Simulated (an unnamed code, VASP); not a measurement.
**Cross-check of ZrS2 between VASP and the unnamed code**

One calculation is typed for both programs; each brings its own data sets and cutoff. How far apart do they land?

Program: the unnamed code. Level of theory: plane waves, with VASP 6.6.1 beside it; band structure at PBE and single point at PBE. Results are calculated unless marked as measured.

### 1. Starting point

The cell holds 3 atoms: 1 Zr and 2 S. Cell: a = 4.083 Å, b = 4.083 Å, c = 11.000 Å, α = 90.0°, β = 90.0°, γ = 120.0°. Vacuum lies along c.

### 2. The unnamed code: band structure, PBE

The unnamed code runs on its default PAW (the set named soft_2) files.

The same path points are solved in both programs, so levels can be compared one by one.

Input file input.yaml:

```yaml
crystal:
  lattice:
    - [4.0833875, 0.0, 0.0]
    - [-2.04169375, 3.5363173085, 0.0]
    - [0.0, 0.0, 11.0]
  atoms:
    - { symbol: Zr, position: [0.0, 0.0, 0.5] }
    - { symbol: S, position: [0.3333333333, 0.6666666667, 0.6128192747] }
    - { symbol: S, position: [0.6666666667, 0.3333333333, 0.3871807253] }
hamiltonian:
  xc: pbe
  pseudopotentials: { kind: paw }
kpoints:
  mp_grid: { grid: [9, 9, 1] }
  band_path:
    path:
      - [0.0, 0.0, 0.0]
      - [0.13636, 0.0, 0.0]
      - [0.31818, 0.0, 0.0]
      - [0.5, 0.0, 0.0]
      - [0.4697, 0.06061, 0.0]
      - [0.40909, 0.18182, 0.0]
      - [0.34848, 0.30303, 0.0]
      - [0.30303, 0.30303, 0.0]
      - [0.18182, 0.18182, 0.0]
      - [0.15152, 0.15152, 0.0]
      - [0.06061, 0.06061, 0.0]
      - [0.0, 0.0, 0.0]
      - [0.0, 0.0, 0.18182]
      - [0.0, 0.0, 0.36364]
      - [0.0, 0.0, 0.5]
      - [0.13636, 0.0, 0.5]
      - [0.31818, 0.0, 0.5]
      - [0.5, 0.0, 0.5]
      - [0.4697, 0.06061, 0.5]
      - [0.40909, 0.18182, 0.5]
      - [0.34848, 0.30303, 0.5]
      - [0.30303, 0.30303, 0.5]
      - [0.18182, 0.18182, 0.5]
      - [0.06061, 0.06061, 0.5]
      - [0.5, 0.0, 0.5]
      - [0.5, 0.0, 0.31818]
      - [0.5, 0.0, 0.13636]
      - [0.5, 0.0, 0.0]
      - [0.33333, 0.33333, 0.13636]
      - [0.33333, 0.33333, 0.31818]
      - [0.33333, 0.33333, 0.5]
    npoints: 1
scf:
  occupations: { method: gaussian, width: 0.01 }
  n_extra_bands: 7
output:
  forces: true
  eigenvalues: true
```

Command:

```bash
> dft run input.yaml --threads 2 --pin off --max-ram 4608MiB --backend cpu --events-out ev --progress --plain --runs-dir out
```

Numbers of over 12 decimals in the logs are rounded to 6 here.

The program printed:

```text
scf.n_extra_bands = 7 over 12 filled bands (N_el = 24.0): the run solves 19 bands
Engine: dft, aarch64-unknown-linux-gnu
Pseudopotentials: kind: paw
Pseudopotential: Zr, paw, valence charge 12, recommended cutoff 420 eV (normal), Zr.paw
Pseudopotential: S, paw, valence charge 6, recommended cutoff 420 eV (normal), S.paw
Functional definition: PBE
  parameter kappa = 0.804
  parameter beta = 0.066725
  exchange = pbe_x(kappa = kappa, mu = beta*pi^2/3)
  correlation = pbe_c(beta = beta)
Crystal: 3 atoms, lattice volume = 158.842 Å³
Basis set: ecut = 420 eV, 3097 PW (Γ), exchange–correlation on 60×60×150 points (8 copies of the dense FFT grid, shifted against one another)
Bands: 19, of which v1, the nominal top of the filled ones, is band 12 counted from 1 (11 counted from 0)
Symmetry: 12 space group operations
Space group: P-3m1 (ITA 164), of the structure as read, at distance tolerance 5.4e-5 Å
k-points: 12 of 81
Non-local potential: Zr, projectors of the file, l = 0: 3, l = 1: 2, l = 2: 2, l = 3: 2
Non-local potential: S, projectors of the file, l = 0: 2, l = 1: 2, l = 2: 2
PAW form: soft (Blöchl's): semilocal exchange-correlation on the pseudo side does not see the compensation charge
PAW one-centre angular grid: Zr, 590 points (default); XC on 64 Gauss nodes
PAW one-centre angular grid: S, 110 points (default); XC on 64 Gauss nodes
Initial density: superposition of atomic densities (neutral atoms: chi_scale 0, normalization atom), corrected by the library's trained network
Initial wavefunctions: pseudopotential atomic-orbital guess
Functional: x = pbe(κ = 0.804, μ = 0.219515), c = pbe(β = 0.066725)
SCF iter   1: F=—  HF=-5992.032625 eV  |F-HF|=—  |Δ(HF+E_count)|=         —  Δρ=1.97e-3  dr2=1.11e-2  ethr=1.77e-3  ⟨swp⟩=7.1  Hψ=1392  notcnv=0
preconditioner: auto → Resta (q_TF=auto, 1.991 Å⁻¹)  ε∞=2.9  [insulator: Δε(μ)=1.365 eV  Ē_g=8.440 eV  σ=0.010 eV  W_gap=1.00  n_scr=24 (ndim 8)  ℏωp=11.8 eV  f_vac=0.482  D(μ)=0.00/eV (n_scr^D=0)  ε∞_Penn≈2.9  vacuum switching on, ρ_ref=5.2e-3 e/Å³]
SCF iter   2: F=—  HF=-5992.032058 eV  |F-HF|=—  |Δ(HF+E_count)|=   5.67e-4  Δρ=8.61e-4  dr2=1.39e-3  ethr=4.63e-5  ⟨swp⟩=3.1  Hψ=511  notcnv=0  defer=22
SCF iter   3: F=—  HF=-5992.032406 eV  |F-HF|=—  |Δ(HF+E_count)|=   3.48e-4  Δρ=4.31e-4  dr2=2.78e-4  ethr=5.78e-6  ⟨swp⟩=2.3  Hψ=341  notcnv=0  defer=22
SCF iter   4: F=—  HF=-5992.032776 eV  |F-HF|=—  |Δ(HF+E_count)|=   3.70e-4  Δρ=1.93e-4  dr2=6.17e-5  ethr=1.16e-6  ⟨swp⟩=2.3  Hψ=328  notcnv=0  defer=22
SCF iter   5: F=—  HF=-5992.032937 eV  |F-HF|=—  |Δ(HF+E_count)|=   1.61e-4  Δρ=4.15e-5  dr2=3.16e-6  ethr=2.57e-7  ⟨swp⟩=3.0  Hψ=400  notcnv=0  defer=22
SCF iter   6: F=—  HF=-5992.032941 eV  |F-HF|=—  |Δ(HF+E_count)|=   4.27e-6  Δρ=7.39e-6  dr2=1.53e-7  ethr=1.32e-8  ⟨swp⟩=2.2  Hψ=306  notcnv=0  defer=22
SCF iter   7: F=-5992.032941 eV  HF=-5992.032941 eV  |F-HF|=2.12e-9  |Δ(HF+E_count)|=   2.35e-8  Δρ=1.43e-6  dr2=3.31e-9  ethr=4.17e-10  ⟨swp⟩=11.5  Hψ=1156  notcnv=0
SCF 1 converged in 7 iterations: F = -5992.032941 eV  dr2 = 3.31e-9
  greatest PAW one-centre occupation: 0.995 electrons in one spin orbital (limit 2), on the Zr atom at site 0 (counted from 0), in its partial waves of l = 0
NSCF: frozen V_eff on 31 k-points
SCF converged after 7 iterations
Free energy (F): -5992.032941 eV
Harris-Foulkes:  -5992.032941 eV  (|F-HF|=2.12e-9)
Internal energy: -5992.032941 eV  (E = F + TS)
E sigma→0 (E₀):  -5992.032941 eV
Fermi energy:    0.079712 eV
--- Per-component energies (eV) ---
  E_band       = -345.853702
  E_kinetic    = 539.000732
  E_local      = -4011.686809  (includes V_loc(G=0)·N_el)
  E_nonlocal   = 134.159047
  E_hartree    = 1722.194708
  E_xc         = -353.880653
  E_vxc        = -362.901955  (∫ρ·V_xc dr)
  E_paw        = -4153.459914  (= ΣΔE_a)
  E_vpaw       = -88.813016  (= ΣTr[D̂ρ^β])
  E_aug_tail   = 0.000027  (compensation charges beyond the density's cutoff)
  E_ewald      = 131.639920
  E_smearing   = -0.000000  (= −TS)
  E_closure    = 0.000000  (closes the sum)
  Σ components = -5992.032941   (vs F -5992.032941, Δ=0.00e0)
--- Forces (eV/Å), atoms counted from 1 ---
  atom   1  Zr     0.00000000    -0.00000000     0.00000000
  atom   2  S     -0.00000000    -0.00000000    -0.00114618
  atom   3  S     -0.00000000     0.00000000     0.00114618
  max |Σ_I F_I| component: 1.85e-17 eV/Å
--- Band table (eV; the first three rows and the last of 12) ---
  k-point 0: bands = [... 8 lower, -3.4319, -0.9515, -0.9147, -0.9147, 0.7844, 0.7844, 1.9913, 4.5019, ... 3 higher]
  k-point 1: bands = [... 8 lower, -3.3568, -1.4345, -1.1526, -0.8119, 0.9562, 1.0654, 2.1006, 3.9204, ... 3 higher]
  k-point 2: bands = [... 8 lower, -3.2446, -2.1711, -1.5645, -0.6481, 1.0927, 1.5272, 2.1635, 3.3928, ... 3 higher]
  k-point 11: bands = [... 8 lower, -3.4492, -1.8059, -1.8059, -1.7192, 0.9805, 2.0255, 2.0255, 3.8123, ... 3 higher]
```

Elapsed: 4.2 s, on 2 threads of Arm Neoverse N1, shared host; peak memory 0.38 GiB; 7.7 s of CPU time.

In the SCF lines HF is the Harris–Foulkes energy and dr2 the Hartree energy of the density residual, in eV; the loop may stop once dr2 is under the threshold and the program's other checks hold. Hψ counts applications of the Hamiltonian.

### 3. VASP: band structure, PBE

The same cell, functional, mesh and smearing now go to VASP, with its own data sets and cutoff.

Lines of VASP's logs that name or quote its potential files are left out.

Input file INCAR:

```
SYSTEM = ZrS2
PREC = Accurate
ENCUT = 370
EDIFF = 1E-08
NELM = 100
ISMEAR = 0
SIGMA = 0.01
LREAL = .FALSE.
ALGO = Normal
GGA = PE
NBANDS = 18
LASPH = .TRUE.
LORBIT = 11
LWAVE = .TRUE.
LCHARG = .FALSE.
KPAR = 8
```

Input file POSCAR:

```
ZrS2
1.0
    4.0833875000      0.0000000000      0.0000000000
   -2.0416937500      3.5363173085      0.0000000000
    0.0000000000      0.0000000000     11.0000000000
Zr S
1 2
Direct
    0.0000000000      0.0000000000      0.5000000000
    0.3333333333      0.6666666667      0.6128192747
    0.6666666667      0.3333333333      0.3871807253
```

Input file KPOINTS:

```
Automatic mesh
0
Gamma
9 9 1
0 0 0
```

Input file KPOINTS_OPT:

```
Line mode
12
Line-mode
Reciprocal
  0.00000000   0.00000000   0.00000000 GAMMA
  0.50000000   0.00000000   0.00000000 M

  0.50000000   0.00000000   0.00000000 M
  0.33333333   0.33333333   0.00000000 K

  0.33333333   0.33333333   0.00000000 K
  0.00000000   0.00000000   0.00000000 GAMMA

  0.00000000   0.00000000   0.00000000 GAMMA
  0.00000000   0.00000000   0.50000000 A

  0.00000000   0.00000000   0.50000000 A
  0.50000000   0.00000000   0.50000000 L

  0.50000000   0.00000000   0.50000000 L
  0.33333333   0.33333333   0.50000000 H

  0.33333333   0.33333333   0.50000000 H
  0.00000000   0.00000000   0.50000000 A

  0.50000000   0.00000000   0.50000000 L
  0.50000000   0.00000000   0.00000000 M

  0.33333333   0.33333333   0.00000000 K
  0.33333333   0.33333333   0.50000000 H
```

The projector-augmented-wave data sets are Zr_sv_GW and S_GW (PBE family, release 64).

Command:

```bash
> mpirun -np 8 vasp_std
```

The program printed:

```text
[banner, memory and clock lines left out]
running    8 mpi-ranks, on    1 nodes
 distrk:  each k-point on    1 cores,    8 groups
 distr:  one band on    1 cores,    1 groups

 POSCAR found type information on POSCAR ZrS
 POSCAR found :  2 types and       3 ions
|                                                                             |
|           W    W    AA    RRRRR   N    N  II  N    N   GGGG   !!!           |
|           W    W   A  A   R    R  NN   N  II  NN   N  G    G  !!!           |
|           W    W  A    A  R    R  N N  N  II  N N  N  G       !!!           |
|           W WW W  AAAAAA  RRRRR   N  N N  II  N  N N  G  GGG   !            |
|           WW  WW  A    A  R   R   N   NN  II  N   NN  G    G                |
|           W    W  A    A  R    R  N    N  II  N    N   GGGG   !!!           |
|                                                                             |
|     For optimal performance we recommend to set                             |
|       NCORE = 2 up to number-of-cores-per-socket                            |
|     NCORE specifies how many cores store one orbital (NPAR=cpu/NCORE).      |
|     This setting can greatly improve the performance of VASP for DFT.       |
|     The default, NCORE=1 might be grossly inefficient on modern             |
|     multi-core architectures or massively parallel machines. Do your        |
|     Unfortunately you need to use the default for GW and RPA                |
|     calculations (for HF NCORE is supported but not extensively tested      |
|     yet).                                                                   |
|                                                                             |

 LDA part: xc-table for (Slater+PW92), standard interpolation
 POSCAR, INCAR and KPOINTS ok, starting setup
 FFT: planning ... GRIDC
 FFT: planning ... GRID_SOFT
 FFT: planning ... GRID
 WAVECAR not read
 entering main loop
       N       E                     dE             d eps       ncg     rms          rms(c)
DAV:   1     0.166554563181E+03    0.16655E+03   -0.94323E+03   504   0.823E+02
DAV:   2    -0.105103878696E+02   -0.17706E+03   -0.17281E+03   662   0.265E+02
DAV:   3    -0.269787126073E+02   -0.16468E+02   -0.16436E+02   614   0.805E+01
DAV:   4    -0.273690913131E+02   -0.39038E+00   -0.39011E+00   816   0.155E+01
DAV:   5    -0.273702511056E+02   -0.11598E-02   -0.11594E-02   626   0.673E-01    0.809E+00
DAV:   6    -0.226529616766E+02    0.47173E+01   -0.13917E+01   636   0.178E+01    0.296E+00
DAV:   7    -0.225774416499E+02    0.75520E-01   -0.12308E+00   624   0.620E+00    0.174E+00
DAV:   8    -0.225720300843E+02    0.54116E-02   -0.22648E-01   590   0.294E+00    0.572E-01
DAV:   9    -0.225650470062E+02    0.69831E-02   -0.11793E-01   648   0.169E+00    0.253E-01
DAV:  10    -0.225624247891E+02    0.26222E-02   -0.15573E-02   586   0.729E-01    0.732E-02
DAV:  11    -0.225625185018E+02   -0.93713E-04   -0.10392E-03   580   0.223E-01    0.267E-02
DAV:  12    -0.225625656222E+02   -0.47120E-04   -0.23816E-04   608   0.988E-02    0.208E-02
DAV:  13    -0.225626340833E+02   -0.68461E-04   -0.20830E-04   628   0.695E-02    0.143E-02
DAV:  14    -0.225627163091E+02   -0.82226E-04   -0.78219E-05   574   0.448E-02    0.937E-03
DAV:  15    -0.225627445510E+02   -0.28242E-04   -0.34893E-05   580   0.265E-02    0.273E-03
DAV:  16    -0.225627503264E+02   -0.57753E-05   -0.29771E-06   626   0.886E-03    0.509E-04
DAV:  17    -0.225627507259E+02   -0.39957E-06   -0.21089E-07   670   0.251E-03    0.449E-04
DAV:  18    -0.225627507883E+02   -0.62320E-07   -0.36883E-08   608   0.115E-03    0.210E-04
DAV:  19    -0.225627508025E+02   -0.14245E-07   -0.91611E-09   486   0.527E-04    0.383E-05
DAV:  20    -0.225627508051E+02   -0.26089E-08   -0.12343E-09   310   0.267E-04
   1 F= -.22562751E+02 E0= -.22562751E+02  d E =-.236577-166
 Start KPOINTS_OPT (optional k-point list driver)
k-point batch [1-12\108]
       N       E                     dE             ncg
DAV:   1    -0.212346644507E+04   -0.56376E+04      504
DAV:   2    -0.424287483483E+04   -0.21194E+04      638
DAV:   3    -0.443654546738E+04   -0.19367E+03      626
DAV:   4    -0.444301881070E+04   -0.64733E+01      768
DAV:   5    -0.444307091432E+04   -0.52104E-01      614
DAV:   6    -0.444307283420E+04   -0.19199E-02      732
DAV:   7    -0.444307285013E+04   -0.15926E-04      656
DAV:   8    -0.444307285074E+04   -0.61139E-06      732
DAV:   9    -0.444307285075E+04   -0.73551E-08      548
[...]
k-point batch [97-108\108]
       N       E                     dE             ncg
DAV:   1    -0.242883692588E+04   -0.10242E+05      528
DAV:   2    -0.432428826964E+04   -0.18955E+04      674
DAV:   3    -0.446199945600E+04   -0.13771E+03      624
DAV:   4    -0.446719531737E+04   -0.51959E+01      770
DAV:   5    -0.446721208590E+04   -0.16769E-01      596
DAV:   6    -0.446721237039E+04   -0.28449E-03      682
DAV:   7    -0.446721237750E+04   -0.71079E-05      670
DAV:   8    -0.446721237763E+04   -0.12547E-06      642
DAV:   9    -0.446721237763E+04   -0.17044E-08      494
 writing wavefunctions
```

From OUTCAR (step 3):

```text
ion  position               nearest neighbor table
   1  0.000  0.000  0.500-
   2  0.333  0.667  0.613-
   3  0.667  0.333  0.387-

  LATTYP: Found a hexagonal cell.
 ALAT       =     4.0833875000
 C/A-ratio  =     2.6938418164

 Subroutine GETGRP returns: Found 12 space group operations
 (whereof 12 operations were pure point group operations)

The static configuration has the point symmetry D_3d.

 Found     12 irreducible k-points:

   k-points           NKPTS =     12   k-points in BZ     NKDIM =     12   number of bands    NBANDS=     18

   dimension x,y,z NGX =    28 NGY =   28 NGZ =   70
   dimension x,y,z NGXF=    56 NGYF=   56 NGZF=  140

   ENCUT  =  370.0 eV  27.19 Ry    5.21 a.u.   6.40  6.40 17.25*2*pi/ulx,y,z

   NELECT =      24.0000    total number of electrons

 k-points in reciprocal lattice and weights: Automatic mesh
   0.00000000  0.00000000  0.00000000       0.012
   0.11111111  0.00000000  0.00000000       0.074
   0.22222222 -0.00000000  0.00000000       0.074
   0.33333333 -0.00000000  0.00000000       0.074
   0.44444444 -0.00000000  0.00000000       0.074
   0.11111111  0.11111111  0.00000000       0.074
   0.22222222  0.11111111  0.00000000       0.148
   0.33333333  0.11111111  0.00000000       0.148
   0.44444444  0.11111111  0.00000000       0.074
   0.22222222  0.22222222  0.00000000       0.074
   0.33333333  0.22222222  0.00000000       0.148
   0.33333333  0.33333333  0.00000000       0.025

 average (electrostatic) potential at core
       1-110.1605       2 -95.1101       3 -95.1101

 E-fermi :  -1.4838

 k-point     1 :       0.0000    0.0000    0.0000
  band No.  band energies     occupation
    ...
      8      -4.6481      2.00000
      9      -4.4839      2.00000
     10      -2.0044      2.00000
     11      -1.9669      2.00000
     12      -1.9669      2.00000
     13      -0.2664      0.00000
     14      -0.2664      0.00000
     15       0.9414      0.00000
     16       3.4519      0.00000
     17       3.5115      0.00000
    ...

 k-point     2 :       0.1111    0.0000    0.0000
  band No.  band energies     occupation
    ...
      8      -4.5686      2.00000
      9      -4.4089      2.00000
     10      -2.4864      2.00000
     11      -2.2046      2.00000
     12      -1.8647      2.00000
     13      -0.0948      0.00000
     14       0.0144      0.00000
     15       1.0499      0.00000
     16       2.8699      0.00000
     17       3.3470      0.00000
    ...

 k-point     3 :       0.2222   -0.0000    0.0000
  band No.  band energies     occupation
    ...
      8      -4.3585      2.00000
      9      -4.2965      2.00000
     10      -3.2229      2.00000
     11      -2.6165      2.00000
     12      -1.7007      2.00000
     13       0.0419      0.00000
     14       0.4764      0.00000
     15       1.1123      0.00000
     16       2.3424      0.00000
     17       3.1065      0.00000
    ...

  Total       -5.6210271     -5.6210271     -0.0375200     -0.0000000      0.0000000      0.0000000
  in kB      -56.6972190    -56.6972190     -0.3784502     -0.0000000      0.0000000      0.0000000
  external PRESSURE =     -37.9242961 kB  Pullay stress =       0.0000000 kB

  energy-cutoff  :      370.00
  volume of cell :      158.84
      direct lattice vectors                 reciprocal lattice vectors
     4.083387500  0.000000000  0.000000000     0.244894711  0.141390027  0.000000000
    -2.041693750  3.536317309  0.000000000     0.000000000  0.282780054  0.000000000
     0.000000000  0.000000000 11.000000000     0.000000000  0.000000000  0.090909091

 POSITION                                       TOTAL-FORCE (eV/Angst)
 -----------------------------------------------------------------------------------
      0.00000      0.00000      5.50000         0.000000      0.000000      0.000000
     -0.00000      2.35754      6.74101        -0.000000     -0.000000      0.002056
      2.04169      1.17877      4.25899         0.000000      0.000000     -0.002056
 -----------------------------------------------------------------------------------
    total drift:                               -0.000000     -0.000000      0.000000

  FREE ENERGIE OF THE ION-ELECTRON SYSTEM (eV)
  ---------------------------------------------------
  free  energy   TOTEN  =       -22.5627508051 eV

  energy  without entropy=      -22.5627508051  energy(sigma->0) =      -22.56275081

 total charge
# of ion       s       p       d       f       tot
--------------------------------------------------
    1        2.389   5.758   0.914   0.014   9.076
    2        1.321   2.357   0.019   0.000   3.697
    3        1.321   2.357   0.019   0.000   3.697
--------------------------------------------------
tot          5.032  10.472   0.952   0.014  16.470

[... 3 further parts left out ...]
```

(Continued in part 2 of 2.)

[Lines on the potential files, build, host, timing and source positions are cut from VASP's logs without a mark.]

[Logs are printed without paths, hosts, clocks, repeated set-up lines and the standing remarks that a program may print on its own settings, such as how far it seeks lower states.]

[Hosts, paths, dates, database ids (printed as entryN), source tags and the programs' standing remarks are cut or masked in the printed files.]
